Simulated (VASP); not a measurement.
OSZICAR of a VASP run on ZrS2 (1T layered):

**OSZICAR**
```
       N       E                     dE             d eps       ncg     rms          rms(c)
DAV:   1     0.181277463496E+03    0.18128E+03   -0.12290E+04  1280   0.139E+03
DAV:   2    -0.812987661248E+01   -0.18941E+03   -0.18781E+03  1696   0.315E+02
DAV:   3    -0.180086924700E+02   -0.98788E+01   -0.98636E+01  2232   0.683E+01
DAV:   4    -0.182618620041E+02   -0.25317E+00   -0.25312E+00  1864   0.957E+00
DAV:   5    -0.182682119003E+02   -0.63499E-02   -0.63498E-02  2080   0.119E+00    0.166E+01
DAV:   6    -0.162129077008E+02    0.20553E+01   -0.89399E+00  1496   0.165E+01    0.841E+00
DAV:   7    -0.161616429417E+02    0.51265E-01   -0.63847E-01  1992   0.484E+00    0.393E+00
DAV:   8    -0.161668484682E+02   -0.52055E-02   -0.85849E-02  1824   0.203E+00    0.721E-01
DAV:   9    -0.161675202112E+02   -0.67174E-03   -0.11134E-02  1752   0.741E-01    0.463E-01
DAV:  10    -0.161678236696E+02   -0.30346E-03   -0.17637E-03  1888   0.326E-01    0.172E-01
DAV:  11    -0.161677854868E+02    0.38183E-04   -0.16191E-04  1728   0.877E-02    0.508E-02
DAV:  12    -0.161678058872E+02   -0.20400E-04   -0.49324E-05  1696   0.505E-02    0.254E-02
DAV:  13    -0.161678051283E+02    0.75884E-06   -0.19522E-06  1896   0.786E-03    0.150E-02
DAV:  14    -0.161678051081E+02    0.20181E-07   -0.11146E-06  1744   0.627E-03    0.206E-03
DAV:  15    -0.161678051477E+02   -0.39600E-07   -0.63590E-08  1120   0.174E-03
   1 F= -.16167805E+02 E0= -.16167805E+02  d E =0.000000E+00
```

Problem. Which electronic solver shows in the log?

Solution. It is blocked Davidson (ALGO = Normal, or the opening steps of other solvers). The INCAR had ALGO = Normal.

Problem. Can the final energy be trusted as converged?

Solution. The calculation finished and met its thresholds. It stopped with EDIFF = 1E-7, NELM = 100 (optB86b-vdW, plane waves, VASP's PBE PAW potentials (set 64)).

The compound is ZrS2 in the 1T layered structure. It was relaxed first.
